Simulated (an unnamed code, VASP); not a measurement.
# Te2Mo: VASP beside the unnamed code

Wanted: the spread between two codes on one cell, functional and k mesh. The cell is taken from a series of runs on this material, whose earlier steps may have relaxed, scaled, displaced or heated it; both programs get it as it stands.

Main program and level: unnamed code; plane waves, with VASP 6.6.1 beside it; PBEsol.

**1. The structure**

The cell holds 3 atoms: 1 Mo and 2 Te. Cell: a = 3.491 Å, b = 3.491 Å, c = 31.000 Å, α = 90.0°, β = 90.0°, γ = 120.0°. Vacuum lies along c.

**2. VASP: zone-centre phonons, PBEsol**

Second derivatives magnify differences that forces hide, and they need a tight electronic threshold.

Lines of VASP's logs that name or quote its potential files are left out.

Input file INCAR:

```
SYSTEM = Te2Mo
PREC = Accurate
ENCUT = 500
EDIFF = 1E-08
NELM = 120
ISMEAR = 0
SIGMA = 0.01
LREAL = .FALSE.
ALGO = Normal
GGA = PS
NBANDS = 19
LASPH = .TRUE.
LORBIT = 11
LWAVE = .FALSE.
LCHARG = .FALSE.
ISIF = 2
IBRION = 8
LEPSILON = .TRUE.
GGA_COMPAT = .FALSE.
EFERMI = MIDGAP
NELMDL = -8
KPAR = 2
```

Input file POSCAR:

```
Te2Mo
1.0
    3.4910240159      0.0000000000      0.0000000000
   -1.7455120080      3.0233154830      0.0000000000
    0.0000000000      0.0000000000     31.0000000000
Mo Te
1 2
Direct
    0.3333333333      0.6666666667      0.3225806452
    0.6666666666      0.3333333334      0.3807550545
    0.6666666666      0.3333333334      0.2644062358
```

Input file KPOINTS:

```
Automatic mesh
0
Gamma
12 12 1
0 0 0
```

The projector-augmented-wave data sets are Mo_sv and Te (PBE family, release 64).

The run is started by

```console
mpirun -np 2 vasp_std
```

Numbers of over 12 decimals in the logs are rounded to 6 here.

Log:

```text
[banner, memory and clock lines left out]
running    2 mpi-ranks, on    1 nodes
 distrk:  each k-point on    1 cores,    2 groups
 distr:  one band on    1 cores,    1 groups

 POSCAR found type information on POSCAR MoTe
 POSCAR found :  2 types and       3 ions
|                                                                             |
|               ----> ADVICE to this user running VASP <----                  |
|                                                                             |
|     You enforced a specific xc type in the INCAR file but a different       |
|     [... a line on the potential file left out ...]
|     I HOPE YOU KNOW WHAT YOU ARE DOING!                                     |
|                                                                             |

 LDA part: xc-table for (Slater+PW92), standard interpolation
 POSCAR, INCAR and KPOINTS ok, starting setup
 FFT: planning ... GRIDC
 FFT: planning ... GRID_SOFT
 FFT: planning ... GRID
 WAVECAR not read
 entering main loop
       N       E                     dE             d eps       ncg     rms          rms(c)
DAV:   1     0.130972191138E+03    0.13097E+03   -0.11821E+04  1026   0.960E+02
DAV:   2    -0.974156246480E+01   -0.14071E+03   -0.13789E+03  1070   0.189E+02
DAV:   3    -0.201718445370E+02   -0.10430E+02   -0.10358E+02   984   0.464E+01
DAV:   4    -0.203783761855E+02   -0.20653E+00   -0.20585E+00  1041   0.675E+00
DAV:   5    -0.203808270543E+02   -0.24509E-02   -0.24507E-02   980   0.808E-01
DAV:   6    -0.203808820693E+02   -0.55015E-04   -0.55015E-04  1069   0.960E-02
DAV:   7    -0.203808828418E+02   -0.77248E-06   -0.77206E-06   983   0.116E-02
DAV:   8    -0.203808828615E+02   -0.19718E-07   -0.19502E-07  1077   0.142E-03    0.165E+01
DAV:   9    -0.198968266320E+02    0.48406E+00   -0.43580E+00   762   0.122E+01    0.623E+00
DAV:  10    -0.198798825437E+02    0.16944E-01   -0.43948E+00   743   0.100E+01    0.460E+00
DAV:  11    -0.196173552495E+02    0.26253E+00   -0.12963E+00   752   0.592E+00    0.150E+00
DAV:  12    -0.196203748209E+02   -0.30196E-02   -0.10424E-01   888   0.174E+00    0.925E-01
DAV:  13    -0.196131736503E+02    0.72012E-02   -0.34943E-02   818   0.109E+00    0.219E-01
DAV:  14    -0.196131306118E+02    0.43038E-04   -0.13889E-03   907   0.225E-01    0.103E-01
[...]
DAV:  24    -0.196140564134E+02   -0.33231E-05   -0.79972E-08   746   0.659E-04    0.500E-04
DAV:  25    -0.196140577375E+02   -0.13241E-05   -0.13443E-08   719   0.504E-04    0.886E-05
DAV:  26    -0.196140587950E+02   -0.10574E-05   -0.12658E-08   683   0.356E-04    0.391E-04
DAV:  27    -0.196140589529E+02   -0.15798E-06    0.24215E-09   667   0.128E-04    0.104E-04
DAV:  28    -0.196140590597E+02   -0.10673E-06    0.23829E-09   570   0.110E-04    0.553E-05
DAV:  29    -0.196140590881E+02   -0.28416E-07    0.29086E-09   517   0.438E-05    0.497E-05
DAV:  30    -0.196140591033E+02   -0.15160E-07    0.29620E-09   471   0.240E-05    0.129E-05
DAV:  31    -0.196140591041E+02   -0.80036E-09    0.30272E-09   481   0.116E-05
   1 F= -.19614059E+02 E0= -.19614059E+02  d E =0.000000E+00
 Linear response reoptimize wavefunctions to high precision
DAV:   1    -0.196140591054E+02   -0.13051E-08    0.30267E-09   463   0.129E-05
DAV:   2    -0.196140591054E+02   -0.20009E-10    0.30515E-09   463   0.351E-06
DAV:   3    -0.196140591055E+02   -0.98225E-10    0.30374E-09   454   0.151E-06
 Linear response G [H, r] |phi>, progress :
  Direction:   1
       N       E                     dE             d eps       ncg     rms
RMM:   1    -0.138443338988E+03   -0.13844E+03    0.32267E+02  1321   0.182E+02
RMM:   2    -0.129466629480E+03    0.89767E+01   -0.55454E+01  1203   0.409E+01
RMM:   3    -0.130047658736E+03   -0.58103E+00   -0.34154E+00  1362   0.978E+00
RMM:   4    -0.130076522590E+03   -0.28864E-01   -0.46509E-01  1461   0.246E+00
RMM:   5    -0.130075329044E+03    0.11935E-02   -0.22576E-02  1489   0.740E-01
RMM:   6    -0.130075452556E+03   -0.12351E-03   -0.37441E-03  1519   0.255E-01
[...]
RMM:   1    -0.176846887925E+01   -0.17685E+01   -0.76963E+00  1608   0.634E+00
RMM:   2    -0.186849852885E+01   -0.10003E+00   -0.66587E-02  1224   0.116E+00    0.428E+00
RMM:   3    -0.435685132014E+00    0.14328E+01   -0.36364E+00  1352   0.498E+00    0.165E+00
RMM:   4    -0.268264002642E+00    0.16742E+00   -0.17459E-01  1092   0.151E+00    0.561E-01
RMM:   5    -0.248339576365E+00    0.19924E-01   -0.41263E-02  1095   0.656E-01    0.295E-01
RMM:   6    -0.243821921963E+00    0.45177E-02   -0.89520E-03  1197   0.222E-01    0.244E-01
RMM:   7    -0.241514622511E+00    0.23073E-02   -0.61389E-03  1253   0.235E-01    0.454E-02
RMM:   8    -0.241736301812E+00   -0.22168E-03   -0.21149E-03  1155   0.107E-01    0.417E-02
RMM:   9    -0.241712848426E+00    0.23453E-04   -0.10662E-03  1148   0.528E-02    0.322E-02
RMM:  10    -0.241839788769E+00   -0.12694E-03   -0.10434E-03  1200   0.519E-02    0.280E-02
RMM:  11    -0.241763492548E+00    0.76296E-04   -0.49596E-04  1215   0.163E-02    0.938E-03
RMM:  12    -0.241822083931E+00   -0.58591E-04   -0.56874E-04  1281   0.282E-02    0.440E-03
RMM:  13    -0.241806307004E+00    0.15777E-04   -0.18357E-04  1264   0.122E-02    0.648E-03
RMM:  14    -0.241831757431E+00   -0.25450E-04   -0.11573E-04  1316   0.973E-03    0.149E-03
[...]
RMM:  12    -0.577132488296E+00   -0.49646E-06   -0.11214E-06  6116   0.328E-04    0.105E-05
RMM:  13    -0.577132704970E+00   -0.21667E-06   -0.64746E-07  6542   0.226E-04    0.474E-06
RMM:  14    -0.577132724479E+00   -0.19509E-07   -0.41558E-07  6698   0.169E-04    0.290E-06
RMM:  15    -0.577132763894E+00   -0.39415E-07   -0.23112E-07  6526   0.142E-04    0.239E-06
RMM:  16    -0.577132819888E+00   -0.55993E-07   -0.94067E-08  6344   0.129E-04    0.122E-06
RMM:  17    -0.577132825492E+00   -0.56043E-08   -0.78725E-08  5978   0.118E-04    0.137E-06
 first order change of Fermi-energy  -0.24923E-03
 force on displaced ion       1 direction 1 : -14.551  -0.001   0.000
 Born effective charge ion    1 direction 1 :  -3.337   0.001   0.000
 Linear response progress:
  Degree of freedom:   2/  4
       N       E                     dE             d eps       ncg     rms          rms(c)
RMM:   1    -0.920976578415E+00   -0.92098E+00    0.46773E+00   823   0.211E+01
RMM:   2    -0.724738420253E+00    0.19624E+00   -0.31167E-01  1078   0.339E+00    0.145E-01
RMM:   3    -0.724279392154E+00    0.45903E-03   -0.41779E-03  1229   0.454E-01    0.804E-02
RMM:   4    -0.723434999780E+00    0.84439E-03   -0.33472E-04  1398   0.119E-01    0.484E-02
RMM:   5    -0.722997789837E+00    0.43721E-03   -0.11784E-05  1393   0.391E-02    0.157E-02
RMM:   6    -0.722994945579E+00    0.28443E-05   -0.17943E-06  1386   0.134E-02    0.372E-03
RMM:   7    -0.723015622381E+00   -0.20677E-04    0.25517E-06  1336   0.509E-03    0.254E-03
RMM:   8    -0.723015679469E+00   -0.57087E-07    0.22668E-06  1458   0.182E-03    0.171E-03
RMM:   9    -0.723013680444E+00    0.19990E-05    0.84173E-07  1373   0.955E-04    0.101E-03
RMM:  10    -0.723010763848E+00    0.29166E-05    0.28027E-07  1350   0.979E-04    0.122E-04
RMM:  11    -0.723012032664E+00   -0.12688E-05    0.13984E-06  1331   0.463E-04    0.889E-05
RMM:  12    -0.723012283318E+00   -0.25065E-06    0.39387E-07  1347   0.346E-04    0.387E-05
RMM:  13    -0.723012009199E+00    0.27412E-06    0.44935E-07  1377   0.250E-04    0.237E-05
RMM:  14    -0.723011994442E+00    0.14757E-07    0.34227E-07  1485   0.162E-04    0.198E-05
RMM:  15    -0.723011981134E+00    0.13308E-07    0.15260E-07  1387   0.158E-04    0.675E-06
RMM:  16    -0.723012006916E+00   -0.25782E-07    0.19198E-07  1374   0.128E-04    0.447E-06
RMM:  17    -0.723012035592E+00   -0.28676E-07   -0.11548E-07  1360   0.128E-04    0.244E-06
RMM:  18    -0.723012038209E+00   -0.26166E-08   -0.75139E-09  1330   0.119E-04    0.177E-06
 first order change of Fermi-energy  -0.28476E-03
 force on displaced ion       1 direction 3 :  -0.000  -0.000 -22.490
 Born effective charge ion    1 direction 3 :   0.000   0.000  -0.205
 Linear response progress:
  Degree of freedom:   3/  4
       N       E                     dE             d eps       ncg     rms          rms(c)
RMM:   1    -0.402851016492E-01   -0.40285E-01   -0.92446E-03  6952   0.949E-01
RMM:   2    -0.368299422873E-01    0.34552E-02   -0.40812E-03  4819   0.306E-01    0.754E-02
RMM:   3    -0.368815878981E-01   -0.51646E-04   -0.27008E-04  4891   0.769E-02    0.430E-02
RMM:   4    -0.368845964089E-01   -0.30085E-05   -0.20991E-05  5000   0.237E-02    0.262E-02
RMM:   5    -0.368923212838E-01   -0.77249E-05   -0.72229E-06  4733   0.161E-02    0.290E-03
RMM:   6    -0.368853259941E-01    0.69953E-05   -0.35452E-07  5174   0.403E-03    0.807E-04
RMM:   7    -0.368829427725E-01    0.23832E-05    0.75180E-08  5272   0.114E-03    0.635E-04
RMM:   8    -0.368823948379E-01    0.54793E-06    0.77689E-08  5034   0.344E-04    0.209E-04
RMM:   9    -0.368823241415E-01    0.70696E-07    0.29100E-10  4856   0.200E-04    0.570E-05
RMM:  10    -0.368823419135E-01   -0.17772E-07   -0.19758E-08  5491   0.999E-05    0.279E-05
RMM:  11    -0.368823297048E-01    0.12209E-07   -0.21664E-08  5320   0.632E-05    0.905E-06
RMM:  12    -0.368823272177E-01    0.24871E-08   -0.57693E-09  5284   0.534E-05    0.142E-06
 first order change of Fermi-energy   0.92777E-04
 force on displaced ion       2 direction 1 :  -6.918  -0.000   0.000
 Born effective charge ion    2 direction 1 :   1.669   0.000   0.000
 Linear response progress:
  Degree of freedom:   4/  4
       N       E                     dE             d eps       ncg     rms          rms(c)
RMM:   1    -0.915691878887E-01   -0.91569E-01    0.21938E-02  1759   0.111E+00
RMM:   2    -0.870123276759E-01    0.45569E-02   -0.61155E-03  1243   0.347E-01    0.194E-01
RMM:   3    -0.869008560568E-01    0.11147E-03   -0.10188E-03  1142   0.173E-01    0.184E-01
RMM:   4    -0.868415396742E-01    0.59316E-04   -0.16478E-04  1131   0.735E-02    0.124E-01
RMM:   5    -0.868947521189E-01   -0.53212E-04   -0.10183E-04  1121   0.621E-02    0.111E-01
RMM:   6    -0.868634767658E-01    0.31275E-04   -0.11296E-04  1122   0.628E-02    0.107E-02
RMM:   7    -0.868662238944E-01   -0.27471E-05   -0.82819E-06  1296   0.162E-02    0.948E-03
RMM:   8    -0.868655688490E-01    0.65505E-06   -0.15692E-06  1290   0.411E-03    0.151E-02
RMM:   9    -0.868696760776E-01   -0.41072E-05   -0.95343E-07  1176   0.595E-03    0.516E-03
RMM:  10    -0.868706541440E-01   -0.97807E-06   -0.86568E-08  1215   0.137E-03    0.390E-03
RMM:  11    -0.868723006913E-01   -0.16465E-05   -0.29922E-08  1236   0.484E-04    0.271E-03
RMM:  12    -0.868773694295E-01   -0.50687E-05   -0.32620E-08  1220   0.808E-04    0.105E-03
RMM:  13    -0.868778863702E-01   -0.51694E-06   -0.59651E-08  1269   0.356E-04    0.529E-04
RMM:  14    -0.868791533539E-01   -0.12670E-05   -0.39975E-08  1390   0.448E-04    0.401E-04
RMM:  15    -0.868793838744E-01   -0.23052E-06    0.18538E-07  1296   0.142E-04    0.390E-04
RMM:  16    -0.868796953668E-01   -0.31149E-06    0.37535E-08  1341   0.268E-04    0.967E-05
RMM:  17    -0.868797171601E-01   -0.21793E-07   -0.29925E-07  1404   0.137E-04    0.380E-05
RMM:  18    -0.868797059519E-01    0.11208E-07   -0.35456E-07  1339   0.112E-04    0.486E-05
RMM:  19    -0.868797308454E-01   -0.24893E-07   -0.10898E-07  1343   0.865E-05    0.441E-05
RMM:  20    -0.868797467985E-01   -0.15953E-07   -0.15757E-07  1402   0.837E-05    0.191E-05
RMM:  21    -0.868797472627E-01   -0.46412E-09    0.16997E-08  1289   0.696E-05    0.896E-06
 first order change of Fermi-energy   0.12043E+01
 force on displaced ion       2 direction 3 :   0.000   0.000 -12.727
 Born effective charge ion    2 direction 3 :   0.000  -0.000   0.103
 Born effective charges drift removed
 Linear response finished
```

(Part 1 of 3 ends here.)

[Lines on the potential files, build, host, timing and source positions are cut from VASP's logs without a mark.]

[Logs are printed without paths, hosts, clocks, repeated set-up lines and the standing remarks that a program may print on its own settings, such as how far it seeks lower states.]

[Hosts, paths, dates, database ids (printed as entryN), source tags and the programs' standing remarks are cut or masked in the printed files.]

[VASP runs that did not converge can be left out without a line of their own.]
